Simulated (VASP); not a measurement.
BaF2 (fluorite), at 1.04 of the tabulated volume:

```
BaF2
1.0
    0.00000     3.14079     3.14079
    3.14079     0.00000     3.14079
    3.14079     3.14079     0.00000
Ba F
1 2
Direct
  0.00000   0.00000   0.00000
  0.25000   0.25000   0.25000
  0.75000   0.75000   0.75000
```

The lowest empty band near Γ, direction [110], from PBE with spin-orbit coupling in VASP (PAW); its two spin partners are averaged. The gap over the points computed is 6.58 eV, and the next band on that side lies 2.43 eV away at the edge.

Numerical set-up: 520 eV cut-off, 7×7×7 Γ-centred mesh, Gaussian smearing of 0.050 eV, potentials Ba_sv F.

| distance from the edge in k (1/Å) | distance in energy (meV) |
|---|---|
| 0.025 | 4.9 |
| 0.035 | 9.6 |
| 0.050 | 19.4 |
| 0.070 | 37.8 |

**Question.** Fit E(1 + αE) = ħ²k²/2m* (ħ²/2m0 = 3.810 eV Å²) and predict the row at 0.095 1/Å.

**Answer.** The rows don't resolve α, so a parabola serves: the electron mass is m* = 0.493 m0, and so 69.8 meV. The run gave 69.3 meV, -0.5 meV from the fit.

Left out are points under 3 meV from the edge, since the levels carry 0.1 meV, and points farther than half the way to the next band.

The compound is BaF2 in the fluorite structure. The cell was not relaxed at this level.
